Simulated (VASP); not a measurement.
Method: revPBE GGA, VASP's PBE PAW potentials (set 64) (plane waves; VASP 6.6.1).

VASP input:

File POSCAR:
```
Ge3N4
1
    0.0000000000     4.1948900000     4.1948900000
    4.1948900000     0.0000000000     4.1948900000
    4.1948900000     4.1948900000     0.0000000000
Ge N
6 8
Direct
  0.6249650000   0.6229790000   0.6291120000
  0.1235240000   0.6317580000   0.6248430000
  0.6268340000   0.6230450000   0.1264470000
  0.6158800000   0.1221950000   0.6331350000
 -0.0001360000   0.0032490000   0.0003830000
  0.2518280000   0.2492480000   0.2434100000
  0.3921200000   0.8449930000   0.3773320000
  0.8702280000   0.8645500000   0.8645850000
  0.8478200000   0.3851080000   0.3788500000
  0.8652490000   0.8672970000   0.3951790000
  0.3789720000   0.3890440000   0.8474740000
  0.4012920000   0.8678690000   0.8732800000
  0.3869850000   0.3787040000   0.3835570000
  0.8644380000   0.3999610000   0.8724130000
```

INCAR:
```
SYSTEM  =  Ge3N4
PREC  =  Accurate; ENCUT  =  400; LREAL  =  Auto
LASPH  =  .TRUE.
EDIFF  =  1E-03; NELM  =  100; ALGO  =  Normal
LMAXMIX  =  4
ISMEAR  =  0; SIGMA  =  0.02
GGA  =  RE
IBRION  =  2; NSW  =  50; ISIF  =  2
EDIFFG  =  -0.03
LWAVE  =  .FALSE.; LCHARG  =  .FALSE.
```

### KPOINTS
```
K-points
0
gamma
4 4 4
0 0 0
```

POTCAR, in this order: Ge_d N (PBE.64 set). Program: vasp_std.

### Question
Estimate the energy per atom (σ→0).

### Answer

The energy per atom (σ→0) is -6.268 eV/atom.

OSZICAR:
```
...
       N       E                     dE             d eps       ncg     rms          rms(c)
DAV:   1    -0.877542391011E+02   -0.70561E-05   -0.13836E-05  2664   0.840E-02    0.368E-03
DAV:   2    -0.877542397051E+02   -0.60394E-06   -0.67827E-06  2664   0.177E-02
  29 F= -.87754240E+02 E0= -.87754240E+02  d E =-.198464E-03
       N       E                     dE             d eps       ncg     rms          rms(c)
DAV:   1    -0.877542910803E+02   -0.51979E-04   -0.26292E-02  6364   0.712E-01    0.186E-02
DAV:   2    -0.877543203153E+02   -0.29235E-04   -0.34359E-04  2710   0.152E-01
  30 F= -.87754320E+02 E0= -.87754320E+02  d E =-.806102E-04
```

The structure is the spinel (high-pressure) form of Ge3N4, from a computed database's entry with the cell scaled; how it stands against other phases isn't given here. In the starting cell atoms are displaced from their ideal sites. This run relaxes the ions in a fixed cell, which stays stretched (printed pressure about -7 GPa, part of which is Pulay stress from the 400 eV cutoff), so the energy isn't that of the equilibrium volume. The run is one of a series of settings (EDIFF = 1E-03, EDIFFG = -0.03, IBRION = 2, NSW = 50 against the base run), some of them coarse on purpose.
